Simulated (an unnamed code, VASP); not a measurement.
**Os2Pt (Os-Pt-Os stack, (100) layers): VASP beside the unnamed code**

One calculation is typed for both programs; each brings its own data sets. How far apart do they land? The cell is taken from a series of runs on this material, whose earlier steps may have relaxed, scaled, displaced or heated it; both programs get it as it stands.

Calculated with the unnamed code; plane waves, with VASP 6.6.1 beside it; PBE.

## Step 1: Set-up

The cell holds 3 atoms: 2 Os and 1 Pt. Cell: a = 2.602 Å, b = 2.602 Å, c = 31.640 Å, α = 90.0°, β = 90.0°, γ = 90.0°. It derives from Os2Pt. Vacuum lies along c.

## Step 2: VASP: zone-centre phonons, PBE

Second derivatives magnify differences that forces hide, and they need a tight electronic threshold.

Lines of VASP's logs that name or quote its potential files are left out.

Input file INCAR:

```
SYSTEM = Os2Pt
PREC = Accurate
ENCUT = 600
EDIFF = 1E-08
NELM = 120
ISMEAR = 1
SIGMA = 0.2
LREAL = .FALSE.
ALGO = Normal
GGA = PE
NBANDS = 19
LASPH = .TRUE.
LORBIT = 11
LWAVE = .FALSE.
LCHARG = .FALSE.
ISIF = 2
IBRION = 8
GGA_COMPAT = .FALSE.
NELMDL = -8
KPAR = 2
```

Input file POSCAR:

```
Os2Pt
1.0
    2.6021033554      0.0000000000      0.0000000000
    0.0000000000      2.6021033554      0.0000000000
    0.0000000000      0.0000000000     31.6399998672
Os Pt
2 1
Direct
    0.0000000000      0.0000000000      0.1696164383
    0.0000000000      0.0000000000      0.3019385573
    0.5000000000      0.5000000000      0.2357774978
```

Input file KPOINTS:

```
Automatic mesh
0
Gamma
6 6 1
0 0 0
```

The projector-augmented-wave data sets are Os and Pt (PBE family, release 64).

Run with:

```
> mpirun -np 2 vasp_std
```

Numbers of over 12 decimals in the logs are rounded to 6 here.

Output:

```text
[banner, memory and clock lines left out]
running    2 mpi-ranks, on    1 nodes
 distrk:  each k-point on    1 cores,    2 groups
 distr:  one band on    1 cores,    1 groups

 POSCAR found type information on POSCAR OsPt
 POSCAR found :  2 types and       3 ions
 LDA part: xc-table for (Slater+PW92), standard interpolation
 POSCAR, INCAR and KPOINTS ok, starting setup
 FFT: planning ... GRIDC
 FFT: planning ... GRID_SOFT
 FFT: planning ... GRID
 WAVECAR not read
 entering main loop
       N       E                     dE             d eps       ncg     rms          rms(c)
DAV:   1     0.196928514953E+03    0.19693E+03   -0.10242E+04   380   0.117E+03
DAV:   2    -0.654264332491E+01   -0.20347E+03   -0.18523E+03   546   0.283E+02
DAV:   3    -0.250245970460E+02   -0.18482E+02   -0.17302E+02   456   0.806E+01
DAV:   4    -0.257382154835E+02   -0.71362E+00   -0.69589E+00   498   0.163E+01
DAV:   5    -0.257593341263E+02   -0.21119E-01   -0.21076E-01   497   0.231E+00
DAV:   6    -0.257600703110E+02   -0.73618E-03   -0.73593E-03   543   0.313E-01
DAV:   7    -0.257600824980E+02   -0.12187E-04   -0.12187E-04   518   0.360E-02
DAV:   8    -0.257600829681E+02   -0.47008E-06   -0.46993E-06   557   0.618E-03    0.222E+01
DAV:   9    -0.246663336620E+02    0.10937E+01   -0.55865E+00   431   0.147E+01    0.141E+01
DAV:  10    -0.275649092520E+02   -0.28986E+01   -0.22472E+01   481   0.324E+01    0.145E+01
DAV:  11    -0.249435243836E+02    0.26214E+01   -0.46746E+01   514   0.366E+01    0.816E+00
DAV:  12    -0.246955166191E+02    0.24801E+00   -0.67127E-01   399   0.620E+00    0.437E+00
DAV:  13    -0.242677987680E+02    0.42772E+00   -0.67721E-01   452   0.730E+00    0.168E+00
DAV:  14    -0.242409219939E+02    0.26877E-01   -0.80468E-02   447   0.208E+00    0.969E-01
[...]
DAV:  33    -0.242253254631E+02   -0.12098E-06   -0.37726E-09   257   0.500E-04    0.293E-04
DAV:  34    -0.242253256013E+02   -0.13812E-06   -0.45508E-09   265   0.541E-04    0.599E-05
DAV:  35    -0.242253256470E+02   -0.45773E-07   -0.16675E-09   246   0.241E-04    0.159E-04
DAV:  36    -0.242253256844E+02   -0.37365E-07   -0.42009E-10   246   0.169E-04    0.134E-04
DAV:  37    -0.242253257156E+02   -0.31210E-07   -0.96276E-10   243   0.283E-04    0.659E-05
DAV:  38    -0.242253257357E+02   -0.20121E-07   -0.81887E-11   243   0.823E-05    0.291E-05
DAV:  39    -0.242253257474E+02   -0.11688E-07    0.56923E-11   235   0.472E-05    0.631E-05
DAV:  40    -0.242253257516E+02   -0.42014E-08    0.95080E-11   235   0.360E-05
   1 F= -.24225326E+02 E0= -.24223473E+02  d E =-.555927E-02
 Linear response reoptimize wavefunctions to high precision
DAV:   1    -0.242253257538E+02   -0.21842E-08    0.13485E-10   235   0.312E-05
DAV:   2    -0.242253257538E+02    0.40018E-10    0.15031E-10   229   0.144E-05
 Linear response DOF=           4
 Linear response progress:
  Degree of freedom:   1/  4
       N       E                     dE             d eps       ncg     rms          rms(c)
RMM:   1    -0.194669845445E+00   -0.19467E+00   -0.10489E-01   982   0.221E+00
RMM:   2    -0.193233062020E+00    0.14368E-02   -0.17501E-03   877   0.324E-01    0.130E-01
RMM:   3    -0.192396908394E+00    0.83615E-03   -0.37498E-04   895   0.107E-01    0.800E-02
RMM:   4    -0.195563650343E+00   -0.31667E-02   -0.59468E-04  1030   0.129E-01    0.579E-01
RMM:   5    -0.191858170661E+00    0.37055E-02   -0.47866E-04  1017   0.115E-01    0.209E-02
RMM:   6    -0.191821227336E+00    0.36943E-04   -0.12534E-05   773   0.367E-02    0.906E-03
RMM:   7    -0.191827713152E+00   -0.64858E-05   -0.30491E-06   952   0.102E-02    0.685E-03
RMM:   8    -0.191827784363E+00   -0.71211E-07   -0.83397E-07   969   0.452E-03    0.758E-03
RMM:   9    -0.191826854848E+00    0.92951E-06   -0.14916E-07   969   0.323E-03    0.337E-03
RMM:  10    -0.191823923644E+00    0.29312E-05   -0.42589E-08   983   0.809E-04    0.178E-03
RMM:  11    -0.191822658203E+00    0.12654E-05   -0.14585E-08   992   0.246E-04    0.104E-03
RMM:  12    -0.191822226491E+00    0.43171E-06   -0.97143E-09   991   0.152E-04    0.573E-04
RMM:  13    -0.191822244799E+00   -0.18308E-07   -0.16717E-08   996   0.105E-04    0.248E-04
RMM:  14    -0.191822292815E+00   -0.48016E-07   -0.34795E-08  1020   0.569E-05    0.757E-05
RMM:  15    -0.191822322103E+00   -0.29288E-07   -0.26945E-08  1023   0.311E-05    0.118E-05
RMM:  16    -0.191822337031E+00   -0.14928E-07    0.27449E-09  1054   0.207E-05    0.673E-06
RMM:  17    -0.191822335155E+00    0.18754E-08    0.19206E-09   901   0.174E-05    0.320E-06
 first order change of Fermi-energy  -0.26771E-02
 force on displaced ion       1 direction 1 :  -2.587   0.000  -0.028
 Linear response progress:
  Degree of freedom:   2/  4
       N       E                     dE             d eps       ncg     rms          rms(c)
RMM:   1    -0.291869453260E+00   -0.29187E+00   -0.12262E-01   608   0.229E+00
RMM:   2    -0.288495123032E+00    0.33743E-02   -0.19710E-03   547   0.377E-01    0.268E-01
RMM:   3    -0.289314344277E+00   -0.81922E-03   -0.11727E-03   563   0.194E-01    0.455E-01
RMM:   4    -0.288418702271E+00    0.89564E-03   -0.25596E-04   584   0.879E-02    0.276E-01
RMM:   5    -0.289304477171E+00   -0.88577E-03   -0.51620E-04   640   0.124E-01    0.364E-01
RMM:   6    -0.288414376507E+00    0.89010E-03   -0.39433E-04   602   0.122E-01    0.752E-02
RMM:   7    -0.288356706346E+00    0.57670E-04   -0.17966E-05   580   0.288E-02    0.105E-02
RMM:   8    -0.288340817346E+00    0.15889E-04   -0.14818E-06   587   0.671E-03    0.916E-03
RMM:   9    -0.288313015681E+00    0.27802E-04   -0.27699E-07   605   0.332E-03    0.182E-03
RMM:  10    -0.288308774287E+00    0.42414E-05   -0.39241E-08   595   0.122E-03    0.614E-04
RMM:  11    -0.288306839377E+00    0.19349E-05    0.61106E-10   624   0.336E-04    0.357E-04
RMM:  12    -0.288305627204E+00    0.12122E-05    0.15120E-08   623   0.197E-04    0.590E-05
RMM:  13    -0.288305637532E+00   -0.10329E-07    0.66644E-08   616   0.876E-05    0.306E-05
RMM:  14    -0.288305161627E+00    0.47590E-06    0.72095E-08   652   0.846E-05    0.225E-05
RMM:  15    -0.288304927178E+00    0.23445E-06    0.15471E-07   671   0.945E-05    0.177E-05
RMM:  16    -0.288304852093E+00    0.75084E-07    0.62222E-08   663   0.535E-05    0.118E-05
RMM:  17    -0.288304835446E+00    0.16647E-07   -0.27494E-08   654   0.453E-05    0.478E-06
RMM:  18    -0.288304834339E+00    0.11069E-08    0.33788E-08   590   0.379E-05    0.304E-06
 first order change of Fermi-energy   0.30501E+00
 force on displaced ion       1 direction 3 :   0.000   0.000  -6.049
 Linear response progress:
  Degree of freedom:   3/  4
       N       E                     dE             d eps       ncg     rms          rms(c)
RMM:   1    -0.231496280167E+00   -0.23150E+00   -0.21979E-01  1070   0.304E+00
RMM:   2    -0.229326620072E+00    0.21697E-02   -0.50977E-03   900   0.525E-01    0.136E-01
RMM:   3    -0.228751661467E+00    0.57496E-03   -0.50319E-04   889   0.131E-01    0.745E-02
RMM:   4    -0.228543730013E+00    0.20793E-03   -0.82635E-04   936   0.141E-01    0.197E-02
RMM:   5    -0.228502972223E+00    0.40758E-04   -0.29346E-05   889   0.339E-02    0.954E-03
RMM:   6    -0.228455385102E+00    0.47587E-04   -0.33275E-06   946   0.115E-02    0.146E-02
RMM:   7    -0.228443935403E+00    0.11450E-04   -0.15755E-06   943   0.771E-03    0.157E-03
RMM:   8    -0.228430005401E+00    0.13930E-04   -0.19206E-07   939   0.183E-03    0.506E-04
RMM:   9    -0.228425650927E+00    0.43545E-05   -0.25211E-08   959   0.682E-04    0.203E-04
RMM:  10    -0.228423696033E+00    0.19549E-05   -0.10646E-08   997   0.258E-04    0.570E-05
RMM:  11    -0.228423608529E+00    0.87504E-07   -0.20708E-08   987   0.105E-04    0.241E-05
RMM:  12    -0.228423695830E+00   -0.87301E-07   -0.58605E-08  1021   0.627E-05    0.579E-06
RMM:  13    -0.228423741916E+00   -0.46086E-07   -0.90083E-09  1016   0.520E-05    0.265E-06
RMM:  14    -0.228423730526E+00    0.11390E-07   -0.34708E-08   940   0.466E-05    0.713E-07
RMM:  15    -0.228423731726E+00   -0.12003E-08   -0.85270E-09   598   0.441E-05    0.314E-07
 first order change of Fermi-energy   0.32043E-02
 force on displaced ion       3 direction 1 :  -6.253   0.000   0.000
 Linear response progress:
  Degree of freedom:   4/  4
       N       E                     dE             d eps       ncg     rms          rms(c)
RMM:   1    -0.327192780923E+00   -0.32719E+00   -0.18001E-01   706   0.324E+00
RMM:   2    -0.324830179422E+00    0.23626E-02   -0.70694E-03   557   0.636E-01    0.306E-01
RMM:   3    -0.327937963989E+00   -0.31078E-02   -0.68104E-04   587   0.171E-01    0.530E-01
RMM:   4    -0.331286566935E+00   -0.33486E-02   -0.21417E-03   638   0.229E-01    0.827E-01
RMM:   5    -0.325262033899E+00    0.60245E-02   -0.77244E-04   598   0.168E-01    0.291E-02
RMM:   6    -0.325143168460E+00    0.11887E-03   -0.37792E-05   503   0.569E-02    0.142E-02
RMM:   7    -0.325111966417E+00    0.31202E-04   -0.12686E-05   578   0.205E-02    0.975E-03
RMM:   8    -0.325086499640E+00    0.25467E-04   -0.72438E-07   610   0.504E-03    0.324E-03
RMM:   9    -0.325079521585E+00    0.69781E-05   -0.13400E-07   607   0.214E-03    0.302E-03
RMM:  10    -0.325070972933E+00    0.85487E-05   -0.47816E-08   610   0.139E-03    0.122E-03
RMM:  11    -0.325069241114E+00    0.17318E-05    0.65257E-08   619   0.449E-04    0.220E-04
RMM:  12    -0.325069778844E+00   -0.53773E-06    0.28228E-07   595   0.157E-04    0.147E-04
RMM:  13    -0.325070096487E+00   -0.31764E-06    0.24021E-07   625   0.130E-04    0.603E-05
RMM:  14    -0.325070005368E+00    0.91120E-07    0.27852E-07   635   0.106E-04    0.400E-05
RMM:  15    -0.325070076613E+00   -0.71246E-07    0.16928E-07   665   0.112E-04    0.375E-05
RMM:  16    -0.325070073572E+00    0.30409E-08   -0.78873E-08   649   0.594E-05    0.273E-05
 first order change of Fermi-energy  -0.78710E-04
 force on displaced ion       3 direction 3 :   0.000   0.000  -7.154
 Linear response finished
```

Hardware: 2 MPI ranks of AMD EPYC 9R45 (Zen 5), shared host.

Parts of OUTCAR (step 2):

```text
ion  position               nearest neighbor table
   1  0.000  0.000  0.170-   3 2.79   3 2.79   3 2.79   3 2.79
   2  0.000  0.000  0.302-   3 2.79   3 2.79   3 2.79   3 2.79
   3  0.500  0.500  0.236-   2 2.79   2 2.79   2 2.79   2 2.79   1 2.79   1 2.79   1 2.79   1 2.79

  LATTYP: Found a simple tetragonal cell.
 ALAT       =     2.6021033554
 C/A-ratio  =    12.1593939770

 Subroutine GETGRP returns: Found 16 space group operations
 (whereof  8 operations were pure point group operations)

The static configuration has the point symmetry C_4v.
 The point group associated with its full space group is D_4h.

 Found     10 irreducible k-points:

   k-points           NKPTS =     10   k-points in BZ     NKDIM =     10   number of bands    NBANDS=     19

   dimension x,y,z NGX =    24 NGY =   24 NGZ =  256
   dimension x,y,z NGXF=    48 NGYF=   48 NGZF=  512

   ENCUT  =  600.0 eV  44.10 Ry    6.64 a.u.   5.20  5.20 63.19*2*pi/ulx,y,z

   NELECT =      26.0000    total number of electrons

 k-points in reciprocal lattice and weights: Automatic mesh
   0.00000000  0.00000000  0.00000000       0.028
   0.16666667  0.00000000  0.00000000       0.111
   0.33333333  0.00000000  0.00000000       0.111
   0.50000000  0.00000000  0.00000000       0.056
   0.16666667  0.16666667  0.00000000       0.111
   0.33333333  0.16666667  0.00000000       0.222
   0.50000000  0.16666667  0.00000000       0.111
   0.33333333  0.33333333  0.00000000       0.111
   0.50000000  0.33333333  0.00000000       0.111
   0.50000000  0.50000000  0.00000000       0.028

 average (electrostatic) potential at core
       1 -54.8415       2 -54.8415       3 -77.1999

  Total        0.7338199      0.7338199     -0.5905493      0.0000000      0.0000000      0.0000000
  in kB        5.4880055      5.4880055     -4.4165298      0.0000000      0.0000000      0.0000000
  external PRESSURE =       2.1864937 kB  Pullay stress =       0.0000000 kB

  energy-cutoff  :      600.00
  volume of cell :      214.23
      direct lattice vectors                 reciprocal lattice vectors
     2.602103355  0.000000000  0.000000000     0.384304489  0.000000000  0.000000000
     0.000000000  2.602103355  0.000000000     0.000000000  0.384304489  0.000000000
     0.000000000  0.000000000 31.639999867     0.000000000  0.000000000  0.031605563

 POSITION                                       TOTAL-FORCE (eV/Angst)
 -----------------------------------------------------------------------------------
      0.00000      0.00000      5.36666         0.000000      0.000000      0.138184
      0.00000      0.00000      9.55334        -0.000000      0.000000     -0.138184
      1.30105      1.30105      7.46000        -0.000000     -0.000000      0.000000
 -----------------------------------------------------------------------------------
    total drift:                                0.000000     -0.000000      0.000013

 Eigenvectors and eigenvalues of the dynamical matrix
 ----------------------------------------------------

   1 f  =    3.682922 THz    23.140484 2PiTHz  122.849067 cm-1    15.231336 meV
             X         Y         Z           dx          dy          dz
      0.000000  0.000000  5.366664     0.000000    0.000000   -0.411848
      0.000000  0.000000  9.553336     0.000000    0.000000   -0.411848
      1.301052  1.301052  7.460000     0.000000    0.000000    0.812873

   2 f  =    3.442625 THz    21.630652 2PiTHz  114.833616 cm-1    14.237547 meV
             X         Y         Z           dx          dy          dz
      0.000000  0.000000  5.366664     0.318067    0.261405    0.000000
      0.000000  0.000000  9.553336     0.318067    0.261405   -0.000000
      1.301052  1.301052  7.460000    -0.628111   -0.516216    0.000000

   3 f  =    3.442625 THz    21.630652 2PiTHz  114.833616 cm-1    14.237547 meV
             X         Y         Z           dx          dy          dz
      0.000000  0.000000  5.366664    -0.261405    0.318067   -0.000000
      0.000000  0.000000  9.553336    -0.261405    0.318067    0.000000
      1.301052  1.301052  7.460000     0.516216   -0.628111    0.000000

   4 f  =    3.308047 THz    20.785073 2PiTHz  110.344575 cm-1    13.680978 meV
             X         Y         Z           dx          dy          dz
      0.000000  0.000000  5.366664     0.000000    0.000000   -0.707107
      0.000000  0.000000  9.553336     0.000000    0.000000    0.707107
      1.301052  1.301052  7.460000    -0.000000   -0.000000    0.000000

   5 f  =    1.621725 THz    10.189600 2PiTHz   54.094930 cm-1     6.706914 meV
             X         Y         Z           dx          dy          dz
      0.000000  0.000000  5.366664    -0.692318   -0.143860   -0.000000
      0.000000  0.000000  9.553336     0.692318    0.143860    0.000000
      1.301052  1.301052  7.460000     0.000000    0.000000    0.000000

   6 f  =    1.621725 THz    10.189600 2PiTHz   54.094930 cm-1     6.706914 meV
             X         Y         Z           dx          dy          dz
      0.000000  0.000000  5.366664     0.143860   -0.692318    0.000000
      0.000000  0.000000  9.553336    -0.143860    0.692318   -0.000000
      1.301052  1.301052  7.460000     0.000000    0.000000    0.000000

   7 f/i=    0.000043 THz     0.000267 2PiTHz    0.001420 cm-1     0.000176 meV
             X         Y         Z           dx          dy          dz
      0.000000  0.000000  5.366664     0.554677    0.151109    0.000000
      0.000000  0.000000  9.553336     0.554677    0.151109   -0.000000
      1.301052  1.301052  7.460000     0.561763    0.153039    0.000000

   8 f/i=    0.000043 THz     0.000267 2PiTHz    0.001420 cm-1     0.000176 meV
             X         Y         Z           dx          dy          dz
      0.000000  0.000000  5.366664    -0.151109    0.554677    0.000000
      0.000000  0.000000  9.553336    -0.151109    0.554677    0.000000
      1.301052  1.301052  7.460000    -0.153039    0.561763    0.000000

   9 f/i=    0.000973 THz     0.006114 2PiTHz    0.032461 cm-1     0.004025 meV
             X         Y         Z           dx          dy          dz
      0.000000  0.000000  5.366664     0.000000    0.000000    0.574788
      0.000000  0.000000  9.553336     0.000000    0.000000    0.574788
      1.301052  1.301052  7.460000     0.000000    0.000000    0.582440

 ELASTIC MODULI CONTR FROM IONIC RELAXATION (kBar)
 Direction    XX          YY          ZZ          XY          YZ          ZX
 --------------------------------------------------------------------------------
 XX        -249.8923   -249.8923   -376.0093      0.0000      0.0000     -0.0000
 YY        -249.8923   -249.8923   -376.0093      0.0000      0.0000     -0.0000
 ZZ        -376.0093   -376.0093   -565.7756      0.0000      0.0000     -0.0000
 XY           0.0000      0.0000      0.0000      0.0000      0.0000      0.0000
 YZ           0.0000      0.0000      0.0000      0.0000    -74.4830      0.0000
 ZX          -0.0000     -0.0000     -0.0000      0.0000      0.0000    -90.1379
 --------------------------------------------------------------------------------
```

(Continued in part 2 of 2.)

[Lines on the potential files, build, host, timing and source positions are cut from VASP's logs without a mark.]

[Logs are printed without paths, hosts, clocks, repeated set-up lines and the standing remarks that a program may print on its own settings, such as how far it seeks lower states.]

[Hosts, paths, dates, database ids (printed as entryN), source tags and the programs' standing remarks are cut or masked in the printed files.]

[VASP runs that did not converge can be left out without a line of their own.]
